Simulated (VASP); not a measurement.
Input:

```
CELL_PARAMETERS angstrom
      7.89216     0.00000     0.00000
      0.00000     7.89216     0.00000
      0.00000     0.00000    11.83823
ATOMIC_POSITIONS crystal
  Sr 0.99876 0.00068 0.00220
  Sr 0.98743 0.99995 0.32321
  Sr 0.99016 0.99991 0.67952
  Sr 0.99946 0.50071 0.00246
  Sr 0.98875 0.49717 0.32715
  Sr 0.99176 0.49946 0.67541
  Sr 0.50183 0.00036 0.00226
  Sr 0.51487 0.00040 0.32425
  Sr 0.51238 0.99961 0.67851
  Sr 0.50111 0.50098 0.00239
  Sr 0.51176 0.49625 0.33011
  Sr 0.50978 0.50026 0.67330
  Ti 0.25403 0.25476 0.17205
  Ti 0.25780 0.23593 0.50228
  Ti 0.25155 0.25961 0.83838
  Ti 0.25291 0.74743 0.18333
  Ti 0.25692 0.76625 0.50841
  Ti 0.25087 0.75446 0.84538
  Ti 0.75373 0.24885 0.16399
  Ti 0.75843 0.24464 0.49950
  Ti 0.75105 0.25466 0.83420
  Ti 0.75251 0.74632 0.17643
  Ti 0.76184 0.73822 0.50927
  Ti 0.75121 0.75192 0.84617
  O  0.24790 0.99904 0.17765
  O  0.99769 0.24624 0.17143
  O  0.24785 0.24629 0.99816
  O  0.25223 0.00081 0.49939
  O  0.00038 0.29548 0.50000
  O  0.24692 0.27954 0.33841
  O  0.24931 0.99607 0.81142
  O  0.99847 0.24151 0.83209
  O  0.24694 0.27688 0.65805
  O  0.24818 0.49832 0.15867
  O  0.99821 0.75367 0.15982
  O  0.24851 0.74965 0.99795
  O  0.00494 0.71180 0.49133
  O  0.24716 0.71750 0.33605
  O  0.24994 0.49820 0.82887
  O  0.99867 0.75034 0.82403
  O  0.24486 0.71605 0.65441
  O  0.74859 0.00146 0.16553
  O  0.49881 0.24605 0.17182
  O  0.74759 0.25123 0.99896
  O  0.73783 0.00397 0.49773
  O  0.48910 0.29687 0.49956
  O  0.74930 0.24639 0.33412
  O  0.74948 0.99846 0.83191
  O  0.49833 0.24135 0.83219
  O  0.74801 0.24643 0.66635
  O  0.74842 0.50047 0.16673
  O  0.49812 0.75375 0.15809
  O  0.74870 0.75137 0.99776
  O  0.74359 0.50313 0.49790
  O  0.48657 0.70983 0.49251
  O  0.74682 0.75972 0.33031
  O  0.74925 0.49925 0.83078
  O  0.49954 0.75031 0.82262
  O  0.75046 0.75940 0.66185
```
Cell charge +2.

All values below come from PBE GGA, VASP's PBE PAW potentials (set 64) (plane waves; VASP). Settings: PREC = Normal, LREAL = Auto, ISYM = 0, NELECT = 376.0, EDIFF = 1E-5, 400 eV cut-off, 1×1×1 Γ-centred mesh, Gaussian smearing of 0.050 eV, potentials Sr_sv Ti O. Starting moments (MAGMOM): 59*0.0339. The cell's moment is fixed (NUPDOWN = 2). This is an excited triplet, with one electron lifted from the valence to the conduction band: in its ground state, an oxygen vacancy of charge +2 has no unpaired electrons.

The cell is charged, with a uniform compensating background. The supercell is sampled at Γ alone, which is coarse: total energies, pressure and levels can be off, energies of defects by several tenths of an eV.

### Question
The ions are relaxed. Predict the relaxed structure.

### Answer

```
CELL_PARAMETERS angstrom
      7.89216     0.00000     0.00000
      0.00000     7.89216     0.00000
      0.00000     0.00000    11.83823
ATOMIC_POSITIONS crystal
  Sr 0.00404 0.00660 0.01095
  Sr 0.98776 0.00367 0.33278
  Sr 0.99174 0.00099 0.67987
  Sr 0.00369 0.50810 0.00718
  Sr 0.98539 0.50143 0.33184
  Sr 0.99813 0.50186 0.67997
  Sr 0.50504 0.00658 0.01018
  Sr 0.51624 0.00270 0.33505
  Sr 0.51601 0.00099 0.67612
  Sr 0.50289 0.50726 0.00631
  Sr 0.51376 0.50096 0.33493
  Sr 0.50811 0.50107 0.67315
  Ti 0.25110 0.25827 0.18384
  Ti 0.25500 0.23470 0.50658
  Ti 0.25791 0.25754 0.84615
  Ti 0.25099 0.74909 0.18375
  Ti 0.25489 0.76457 0.50630
  Ti 0.25895 0.76366 0.84398
  Ti 0.75097 0.25377 0.17612
  Ti 0.76320 0.25818 0.50888
  Ti 0.75770 0.25988 0.84508
  Ti 0.75100 0.75244 0.17645
  Ti 0.76276 0.75333 0.50909
  Ti 0.75756 0.75865 0.84559
  O  0.24856 0.00271 0.18923
  O  0.00197 0.25074 0.15834
  O  0.25290 0.21888 0.99711
  O  0.23789 0.99919 0.50695
  O  0.00194 0.27039 0.48724
  O  0.24500 0.30024 0.33845
  O  0.24778 0.99217 0.79815
  O  0.99751 0.23145 0.82657
  O  0.24490 0.29708 0.65295
  O  0.25143 0.50243 0.14269
  O  0.00189 0.75354 0.15806
  O  0.25177 0.78438 0.99643
  O  0.00051 0.71937 0.49180
  O  0.24392 0.70613 0.33848
  O  0.23956 0.49428 0.84551
  O  0.99734 0.74074 0.82574
  O  0.24573 0.70008 0.65246
  O  0.75165 0.00052 0.15656
  O  0.49787 0.24925 0.16174
  O  0.74525 0.25408 0.99749
  O  0.74041 0.99615 0.49138
  O  0.48781 0.25949 0.48683
  O  0.75066 0.24129 0.33069
  O  0.73907 0.99391 0.82917
  O  0.49582 0.23721 0.82201
  O  0.75133 0.23817 0.66125
  O  0.74985 0.50065 0.16209
  O  0.49767 0.75485 0.16086
  O  0.74603 0.74005 0.99752
  O  0.73152 0.49567 0.49355
  O  0.48814 0.73062 0.49017
  O  0.74996 0.75286 0.33112
  O  0.74444 0.49357 0.82066
  O  0.49604 0.73388 0.82327
  O  0.74863 0.75333 0.66192
```
Cell charge +2. The cell ends with 2.00 μB, on the first 30 sites 0.00 0.00 0.00 0.00 0.00 0.00 0.00 0.00 0.00 0.00 0.00 0.00 0.24 0.00 -0.01 0.25 0.00 -0.01 0.25 0.00 -0.01 0.25 0.00 -0.01 0.09 0.08 0.00 0.00 0.00 -0.01 μB.

### Question
How much energy does the relaxation gain?

### Answer
The energy (σ→0) changes by -24.0 meV/atom, in 58 ionic steps.

The cell is a supercell with a defect, built from SrTiO3 (cubic perovskite, the ideal cubic form; the compound distorts at low or room temperature): vac_O, charge +2.
